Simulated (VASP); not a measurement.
A VASP calculation is set up with these files.

**INCAR**
```
SYSTEM = TlCl
PREC = Accurate
ENCUT = 400
EDIFF = 1E-6
NELM = 100
ALGO = Normal
LREAL = .FALSE.
LASPH = .TRUE.
ISMEAR = 0
SIGMA = 0.05
GGA = PE
LMAXMIX = 4
LWAVE = .FALSE.
LCHARG = .FALSE.
ISIF = 2
```

POSCAR:
```
TlCl
1
    3.8400000000     0.0000000000     0.0000000000
    0.0000000000     3.8400000000     0.0000000000
    0.0000000000     0.0000000000     3.8400000000
Tl Cl
1 1
Cartesian
  0.0000000000   0.0000000000   0.0000000000
  0.5000000000   0.5000000000   0.5000000000
```

**KPOINTS**
```
Automatic mesh
0
Gamma
5 5 5
0 0 0
```

POTCAR, in this order: Tl_d Cl (PBE.64 set). Program: vasp_std.

Output

**standard output**
```
 POSCAR found type information on POSCAR TlCl
 POSCAR found :  2 types and       2 ions
 Reading from existing POTCAR
 Reading from existing POTCAR
 LDA part: xc-table for (Slater+PW92), standard interpolation

 -----------------------------------------------------------------------------
|                                                                             |
|           W    W    AA    RRRRR   N    N  II  N    N   GGGG   !!!           |
|           W    W   A  A   R    R  NN   N  II  NN   N  G    G  !!!           |
|           W    W  A    A  R    R  N N  N  II  N N  N  G       !!!           |
|           W WW W  AAAAAA  RRRRR   N  N N  II  N  N N  G  GGG   !            |
|           WW  WW  A    A  R   R   N   NN  II  N   NN  G    G                |
|           W    W  A    A  R    R  N    N  II  N    N   GGGG   !!!           |
|                                                                             |
|     The distance between some ions is very small. Please check the          |
|     nearest-neighbor list in the OUTCAR file.                               |
|     I HOPE YOU KNOW WHAT YOU ARE DOING!                                     |
|                                                                             |
 -----------------------------------------------------------------------------

 POSCAR, INCAR and KPOINTS ok, starting setup
 WAVECAR not read
 entering main loop
       N       E                     dE             d eps       ncg     rms          rms(c)
DAV:   1     0.342200307346E+03    0.34220E+03   -0.10925E+04   668   0.104E+03
DAV:   2     0.253378775935E+03   -0.88822E+02   -0.87870E+02   676   0.257E+02
DAV:   3     0.246779987817E+03   -0.65988E+01   -0.65408E+01   708   0.657E+01
DAV:   4     0.246588091009E+03   -0.19190E+00   -0.19185E+00   812   0.135E+01
DAV:   5     0.246586501414E+03   -0.15896E-02   -0.15895E-02   722   0.106E+00    0.817E+02
DAV:   6     0.250283505562E+03    0.36970E+01   -0.11717E+00   720   0.903E+00    0.491E+02
DAV:   7     0.252202305267E+03    0.19188E+01   -0.26200E+00   864   0.117E+01    0.155E+01
DAV:   8     0.252227284831E+03    0.24980E-01   -0.24135E-01   610   0.393E+00    0.458E+00
DAV:   9     0.252226112152E+03   -0.11727E-02   -0.22710E-02   736   0.998E-01    0.295E+00
DAV:  10     0.252226457649E+03    0.34550E-03   -0.18575E-03   664   0.366E-01    0.147E+00
DAV:  11     0.252226484683E+03    0.27035E-04   -0.35728E-04   682   0.136E-01    0.287E-01
DAV:  12     0.252226501662E+03    0.16978E-04   -0.62485E-05   700   0.594E-02    0.175E-01
DAV:  13     0.252226508055E+03    0.63928E-05   -0.18704E-05   598   0.371E-02    0.111E-01
DAV:  14     0.252226509074E+03    0.10194E-05   -0.77856E-06   674   0.198E-02    0.993E-02
DAV:  15     0.252226508679E+03   -0.39540E-06   -0.71355E-07   350   0.681E-03
   1 F= 0.25222651E+03 E0= 0.25222747E+03  d E =-.191714E-02
```

OUTCAR:
```
------------------------ aborting loop because EDIFF is reached ----------------------------------------
  FORCE on cell =-STRESS in cart. coord.  units (eV):
  Direction    XX          YY          ZZ          XY          YZ          ZX
  --------------------------------------------------------------------------------------
  Total      262.7195899    262.7195899    262.7195899    262.8461739    262.8461739    262.8461739
  in kB     7433.7742266   7433.7742266   7433.7742266   7437.3559780   7437.3559780   7437.3559780
  external PRESSURE =    7433.7742266 kB  Pullay stress =       0.0000000 kB
  volume of cell :       56.62
      direct lattice vectors                 reciprocal lattice vectors
     3.840000000  0.000000000  0.000000000     0.260416667  0.000000000  0.000000000
     0.000000000  3.840000000  0.000000000     0.000000000  0.260416667  0.000000000
     0.000000000  0.000000000  3.840000000     0.000000000  0.000000000  0.260416667
  FREE ENERGIE OF THE ION-ELECTRON SYSTEM (eV)
  ---------------------------------------------------
  free  energy   TOTEN  =       252.2265086788 eV

  energy  without entropy=      252.2284258161  energy(sigma->0) =      252.22746725
```
(Selected blocks of OUTCAR.)

Question: Read input and log: which fault does this run have?
A) the mesh has unequal divisions along equivalent axes and breaks the lattice's symmetry
B) LDA potentials were taken and GGA is not set, so the run is LDA and not PBE
C) a metal was run with a tiny SIGMA on a coarse mesh
D) fractional coordinates stand under the word Cartesian

Answer: D, fractional coordinates stand under the word Cartesian. The run ends without an error. Against the sound run, the energy per atom (σ→0) increases by 129.117 eV/atom; the pressure rises by 742.32 GPa; the band gap falls by 2.92 eV.

To mend it, correct POSCAR.
**POSCAR**
```
TlCl
1
    3.8400000000     0.0000000000     0.0000000000
    0.0000000000     3.8400000000     0.0000000000
    0.0000000000     0.0000000000     3.8400000000
Tl Cl
1 1
Direct
  0.0000000000   0.0000000000   0.0000000000
  0.5000000000   0.5000000000   0.5000000000
```
The mended run (PBE GGA, plane waves, VASP's PBE PAW potentials (set 64)) converges, and its OSZICAR ends with
```
   1 F= -.60070329E+01 E0= -.60070329E+01  d E =-.120936E-15
```

The compound is TlCl in the CsCl type structure. The cell was not relaxed at this level, atoms are displaced from their ideal sites.
